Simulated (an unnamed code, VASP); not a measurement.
# SnS2 (1T-SnS2 3 layers, AB): VASP beside the unnamed code, part 2 of 2

Wanted: the spread between two codes on one cell, functional and k mesh. The structure shown is the start of the unnamed-code relaxation below; VASP solves that cell, so the two are compared at the walk's first step.

VASP 6.6.1 and the unnamed code.

So far: Starting point; the unnamed code: relaxation, PBE with D3(BJ).

## 3. VASP: single point, PBE with D3(BJ), start cell

Level of this step: PBE with D3(BJ); plane waves and PAW (S, Sn_d) (VASP).

The same cell, functional, mesh and smearing now go to VASP, with its own data sets.

Lines of VASP's logs that name or quote its potential files are left out.

The input, INCAR:

```
SYSTEM = SnS2
PREC = Accurate
ENCUT = 400
EDIFF = 1E-06
NELM = 120
ISMEAR = -1
SIGMA = 0.05
LREAL = .FALSE.
ALGO = Normal
GGA = PE
IVDW = 12
NBANDS = 48
LORBIT = 11
LWAVE = .FALSE.
LCHARG = .FALSE.
ISIF = 2
LDIPOL = .TRUE.
IDIPOL = 3
DIPOL = 0.5 0.5 0.5
LVHAR = .TRUE.
LASPH = .TRUE.
GGA_COMPAT = .FALSE.
EFERMI = MIDGAP
NELMDL = -8
KPAR = 2
```

The input, POSCAR:

```
SnS2
1.0
    3.7000000000      0.0000000000      0.0000000000
   -1.8500000000      3.2042940000      0.0000000000
    0.0000000000      0.0000000000     53.8455010000
S Sn
6 3
Direct
    0.6666666667      0.3333333333      0.3937190593
    0.3333333333      0.6666666667      0.4274297123
    0.0000000000      0.0000000000      0.4831446735
    0.6666666667      0.3333333333      0.5168553265
    0.6666666667      0.3333333333      0.5725702877
    0.3333333333      0.6666666667      0.6062809407
    0.0000000000      0.0000000000      0.4105743765
    0.3333333333      0.6666666667      0.4999999907
    0.0000000000      0.0000000000      0.5894256049
```

The input, KPOINTS:

```
Automatic mesh
0
Gamma
12 12 1
0 0 0
```

PAW data sets: S and Sn_d (PBE family, release 64).

The run is started by

```
$ mpirun -np 2 vasp_std
```

Numbers of over 12 decimals in the logs are rounded to 6 here.

What it wrote:

```text
[banner, memory and clock lines left out]
running    2 mpi-ranks, on    1 nodes
 distrk:  each k-point on    1 cores,    2 groups
 distr:  one band on    1 cores,    1 groups

 POSCAR found type information on POSCAR S Sn
 POSCAR found :  2 types and       9 ions
 LDA part: xc-table for (Slater+PW92), standard interpolation
|                                                                             |
|           W    W    AA    RRRRR   N    N  II  N    N   GGGG   !!!           |
|           W    W   A  A   R    R  NN   N  II  NN   N  G    G  !!!           |
|           W    W  A    A  R    R  N N  N  II  N N  N  G       !!!           |
|           W WW W  AAAAAA  RRRRR   N  N N  II  N  N N  G  GGG   !            |
|           WW  WW  A    A  R   R   N   NN  II  N   NN  G    G                |
|           W    W  A    A  R    R  N    N  II  N    N   GGGG   !!!           |
|                                                                             |
|     One of the lattice vectors is very long (>50 A), but AMIN is rather     |
|     large. This can spoil convergence since charge sloshing might occur     |
|     along the long lattice vector. If problems with convergence are         |
|     observed, try to decrease AMIN to a smaller value (e.g. 0.01).          |
|     Note: This warning only applies if the self-consistency cycle is        |
|     used.                                                                   |
|                                                                             |

 POSCAR, INCAR and KPOINTS ok, starting setup
 FFT: planning ... GRIDC
 FFT: planning ... GRID_SOFT
 FFT: planning ... GRID
 WAVECAR not read
 entering main loop
       N       E                     dE             d eps       ncg     rms          rms(c)
DAV:   1     0.698109201241E+03    0.69811E+03   -0.30414E+04  2168   0.117E+03
DAV:   2     0.680995236094E+02   -0.63001E+03   -0.61582E+03  2336   0.301E+02
DAV:   3    -0.263642710835E+02   -0.94464E+02   -0.93558E+02  2200   0.147E+02
DAV:   4    -0.309312538046E+02   -0.45670E+01   -0.45389E+01  2440   0.359E+01
DAV:   5    -0.310732220685E+02   -0.14197E+00   -0.14187E+00  2712   0.547E+00
DAV:   6    -0.310766497147E+02   -0.34276E-02   -0.34274E-02  2736   0.801E-01
DAV:   7    -0.310767305624E+02   -0.80848E-04   -0.80845E-04  2856   0.120E-01
DAV:   8    -0.310767322260E+02   -0.16636E-05   -0.16635E-05  2600   0.172E-02    0.260E+01
DAV:   9    -0.287120777611E+02    0.23647E+01   -0.40082E+00  2608   0.176E+01    0.168E+01
DAV:  10    -0.285461894916E+02    0.16589E+00   -0.36228E+00  2704   0.101E+01    0.293E+00
DAV:  11    -0.284232781878E+02    0.12291E+00   -0.97487E-01  2392   0.810E+00    0.133E+00
DAV:  12    -0.284259949926E+02   -0.27168E-02   -0.39604E-02  2304   0.117E+00    0.826E-01
DAV:  13    -0.284254965254E+02    0.49847E-03   -0.78777E-03  2688   0.104E+00    0.749E-01
DAV:  14    -0.284254505356E+02    0.45990E-04   -0.17465E-03  2176   0.230E-01    0.431E-01
[...]
DAV:  23    -0.284256785804E+02   -0.34165E-04   -0.72293E-07  1456   0.364E-03    0.555E-03
DAV:  24    -0.284257238260E+02   -0.45246E-04   -0.18401E-06  1592   0.474E-03    0.211E-03
DAV:  25    -0.284257407013E+02   -0.16875E-04   -0.52690E-07  1504   0.391E-03    0.448E-03
DAV:  26    -0.284257452826E+02   -0.45812E-05   -0.93614E-08  1336   0.242E-03    0.153E-03
DAV:  27    -0.284257511678E+02   -0.58853E-05   -0.74828E-08  1328   0.121E-03    0.364E-03
DAV:  28    -0.284257549098E+02   -0.37419E-05   -0.34355E-08  1320   0.894E-04    0.337E-03
DAV:  29    -0.284257580041E+02   -0.30944E-05   -0.39945E-08  1296   0.122E-03    0.108E-03
DAV:  30    -0.284257583258E+02   -0.32171E-06   -0.21494E-08  1328   0.638E-04
   1 F= -.31460952E+02 E0= -.31460948E+02  d E =-.755036E-05
```

OUTCAR, selected parts (step 3):

```text
ion  position               nearest neighbor table
   1  0.667  0.333  0.394-   7 2.32   7 2.32   7 2.32
   2  0.333  0.667  0.427-   7 2.32   7 2.32   7 2.32
   3  0.000  0.000  0.483-   8 2.32   8 2.32   8 2.32
   4  0.667  0.333  0.517-   8 2.32   8 2.32   8 2.32
   5  0.667  0.333  0.573-   9 2.32   9 2.32   9 2.32
   6  0.333  0.667  0.606-   9 2.32   9 2.32   9 2.32
   7  0.000  0.000  0.411-   1 2.32   1 2.32   1 2.32   2 2.32   2 2.32   2 2.32
   8  0.333  0.667  0.500-   3 2.32   3 2.32   3 2.32   4 2.32   4 2.32   4 2.32
   9  0.000  0.000  0.589-   5 2.32   5 2.32   5 2.32   6 2.32   6 2.32   6 2.32

  LATTYP: Found a hexagonal cell.
 ALAT       =     3.7000000000
 C/A-ratio  =    14.5528381081

 Subroutine GETGRP returns: Found  6 space group operations
 (whereof  6 operations were pure point group operations)

The static configuration has the point symmetry C_3v.

 Found     19 irreducible k-points:

   k-points           NKPTS =     19   k-points in BZ     NKDIM =     19   number of bands    NBANDS=     48

   dimension x,y,z NGX =    24 NGY =   24 NGZ =  360
   dimension x,y,z NGXF=    48 NGYF=   48 NGZF=  720

   ENCUT  =  400.0 eV  29.40 Ry    5.42 a.u.   6.03  6.03 87.81*2*pi/ulx,y,z

   NELECT =      78.0000    total number of electrons

 k-points in reciprocal lattice and weights: Automatic mesh
   0.00000000  0.00000000  0.00000000       0.007
   0.08333333  0.00000000  0.00000000       0.042
   0.16666667  0.00000000  0.00000000       0.042
   0.25000000  0.00000000  0.00000000       0.042
   0.33333333 -0.00000000  0.00000000       0.042
   0.41666667  0.00000000  0.00000000       0.042
   0.50000000  0.00000000  0.00000000       0.021
   0.08333333  0.08333333  0.00000000       0.042
   0.16666667  0.08333333  0.00000000       0.083
[...]
0.33333333  0.25000000  0.00000000       0.083
   0.33333333  0.33333333  0.00000000       0.014

 dipolmoment           0.000000      0.000000      0.000187 electrons x Angstroem

 average (electrostatic) potential at core
       1 -93.2934       2 -93.3252       3 -93.3189       4 -93.3137       5 -93.3177
       6 -93.2918       7-109.2691       8-109.2501       9-109.2571

 E-fermi :  -1.2479

 k-point     1 :       0.0000    0.0000    0.0000
  band No.  band energies     occupation
    ...
     35      -4.6957      2.00000
     36      -4.6957      2.00000
     37      -4.2048      2.00000
     38      -3.6184      2.00000
     39      -3.1750      2.00000
     40      -0.8717      0.00108
     41      -0.7058      0.00004
     42      -0.5110      0.00000
     43       0.7360      0.00000
     44       1.1771      0.00000
    ...

 k-point     2 :       0.0833    0.0000    0.0000
  band No.  band energies     occupation
    ...
     35      -4.1625      2.00000
     36      -4.0946      2.00000
     37      -3.5976      2.00000
     38      -3.1429      2.00000
     39      -2.7445      2.00000
     40      -0.3777      0.00000
     41      -0.2609      0.00000
     42      -0.1409      0.00000
     43       0.8057      0.00000
     44       1.2162      0.00000
    ...

 k-point     3 :       0.1667    0.0000    0.0000
  band No.  band energies     occupation
    ...
     35      -3.5863      2.00000
     36      -3.4963      2.00000
     37      -3.1167      2.00000
     38      -2.6888      2.00000
     39      -2.2546      2.00000
     40       0.1928      0.00000
     41       0.2818      0.00000
     42       0.3518      0.00000
     43       0.9803      0.00000
     44       1.3136      0.00000
    ...

 Edisp (eV)   -3.03519

  Total      53.83648    53.83648    34.58314    -0.00000     0.00000    -0.00000
  in kB     135.11505   135.11505    86.79437    -0.00000     0.00000    -0.00000
  external pressure =      119.01 kB  Pullay stress =        0.00 kB

  energy-cutoff  :      400.00
  volume of cell :      638.39
      direct lattice vectors                 reciprocal lattice vectors
     3.700000000  0.000000000  0.000000000     0.270270270  0.156040613  0.000000000
    -1.850000000  3.204294000  0.000000000     0.000000000  0.312081226  0.000000000
     0.000000000  0.000000000 53.845501000     0.000000000  0.000000000  0.018571654

 POSITION                                       TOTAL-FORCE (eV/Angst)
 -----------------------------------------------------------------------------------
      1.85000      1.06810     21.20000         0.000000     -0.000000     -6.090546
     -0.00000      2.13620     23.01517         0.000000     -0.000000      6.046875
      0.00000      0.00000     26.01517        -0.000000     -0.000000     -5.876834
      1.85000      1.06810     27.83033        -0.000000     -0.000000      5.287050
      1.85000      1.06810     30.83033         0.000000     -0.000000     -5.335812
     -0.00000      2.13620     32.64550         0.000000     -0.000000      5.970175
      0.00000      0.00000     22.10758         0.000000     -0.000000      0.061077
     -0.00000      2.13620     26.92275         0.000000      0.000000     -0.124765
      0.00000      0.00000     31.73792         0.000000     -0.000000      0.062779
 -----------------------------------------------------------------------------------
    total drift:                               -0.000000      0.000000     -0.000022

  FREE ENERGIE OF THE ION-ELECTRON SYSTEM (eV)
  ---------------------------------------------------
  free  energy   TOTEN  =       -31.4609517082 eV

  energy  without entropy=      -31.4609441578  energy(sigma->0) =      -31.46094793

 vacuum level on the upper side and lower side of the slab         3.503         3.500

 total charge
# of ion       s       p       d       tot
------------------------------------------
    1        1.361   2.537   0.000   3.897
    2        1.362   2.535   0.000   3.897
    3        1.363   2.530   0.000   3.893
    4        1.365   2.533   0.000   3.898
    5        1.364   2.534   0.000   3.898
    6        1.361   2.532   0.000   3.893
    7        1.027   1.408  10.378  12.813
    8        1.030   1.407  10.378  12.816
    9        1.028   1.408  10.379  12.815
--------------------------------------------------
tot         11.261  19.424  31.135  61.821

[... 3 further parts left out ...]
```

## 4. Differences

Known differences besides the potentials themselves: the unnamed code cuts the interaction across the vacuum, VASP repeats the sheet with a dipole correction (LDIPOL); the cutoff is 420 eV in the unnamed code and 400 eV in VASP. Total energies have different zeros and are not compared.

Forces (eV/Å; atoms numbered as in POSCAR):

```tsv
atom	unnamed code x, y, z	VASP x, y, z
S1	0.000, 0.000, -6.113	0.000, 0.000, -6.091
S2	0.000, 0.000, 6.070	0.000, 0.000, 6.047
S3	0.000, 0.000, -5.900	0.000, 0.000, -5.877
S4	0.000, 0.000, 5.311	0.000, 0.000, 5.287
S5	0.000, 0.000, -5.360	0.000, 0.000, -5.336
S6	0.000, 0.000, 5.993	0.000, 0.000, 5.970
Sn7	0.000, 0.000, 0.063	0.000, 0.000, 0.061
Sn8	0.000, 0.000, -0.124	0.000, 0.000, -0.125
Sn9	0.000, 0.000, 0.060	0.000, 0.000, 0.063
```

The forces differ by 11 meV/Å r.m.s., which is 0.4 % of the r.m.s. force of 2.724 eV/Å (both taken over all components). Where the cell holds vacuum, a pressure given here is an average over it and none of the material.

## 5. Results

- r.m.s. force difference (single point, PBE with D3(BJ), start cell): 0.40 % of the r.m.s. force

**Reading.** The r.m.s. force difference is 0.40 % of the r.m.s. force (single point, PBE with D3(BJ), start cell), within the 3 % picked in this series as the mark of a large difference. Such differences can come from data sets, numerical settings and the points named under the comparisons, not from the functional's error against experiment.

[Lines on the potential files, build, host, timing and source positions are cut from VASP's logs without a mark.]

[Logs are printed without paths, hosts, clocks, repeated set-up lines and the standing remarks that a program may print on its own settings, such as how far it seeks lower states.]

[Hosts, paths, dates, database ids (printed as entryN), source tags and the programs' standing remarks are cut or masked in the printed files.]

[VASP runs that did not converge can be left out without a line of their own.]
